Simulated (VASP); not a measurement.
```
CELL_PARAMETERS angstrom
      3.54360     0.00000     0.00000
      0.00000     3.54360     0.00000
      0.00000     0.00000     3.54360
ATOMIC_POSITIONS crystal
  Ga 0.00000 0.00000 0.00000
  Sb 0.50000 0.50000 0.50000
```

The numbers are results of PBEsol GGA, VASP's PBE PAW potentials (set 64) (plane waves; VASP 6.6.1), not measurements. Run with 400 eV cut-off, 12×12×12 Γ-centred mesh, tetrahedra with Blöchl corrections, potentials Ga_d Sb.

Unless said otherwise, spin-orbit coupling is left out, though it shifts the bands of the heavy elements here.

Problem. Tabulate the total density of states (states/eV per cell) against energy (eV; zero at the valence-band maximum or, without a gap, the Fermi level).

Solution. 
(E (eV), DOS (states/eV)): (-9.98, 0.65); (-9.38, 0.56); (-8.90, 0.50); (-8.30, 0.27); (-7.70, 0.36); (-7.22, 0.39); (-6.62, 0.58); (-6.02, 0.99); (-5.54, 0.77); (-4.94, 0.39); (-4.34, 0.52); (-3.86, 0.67); (-3.26, 1.06); (-2.66, 0.88); (-2.18, 0.89); (-1.58, 0.93); (-0.98, 0.95); (-0.50, 1.06); (0.10, 1.09); (0.70, 1.04); (1.18, 1.01); (1.78, 1.24); (2.38, 0.89); (2.86, 0.60); (3.46, 1.09)
Within 2 eV below the Fermi level the largest weight inside VASP's projection spheres is Sb p, then Ga p.

The structure was generated: GaSb was put into the CsCl type type (Pm-3m), which need not be its known phase. It was relaxed first, which changed the volume by +14 %. VASP warned that the highest band is occupied, so more bands are needed.
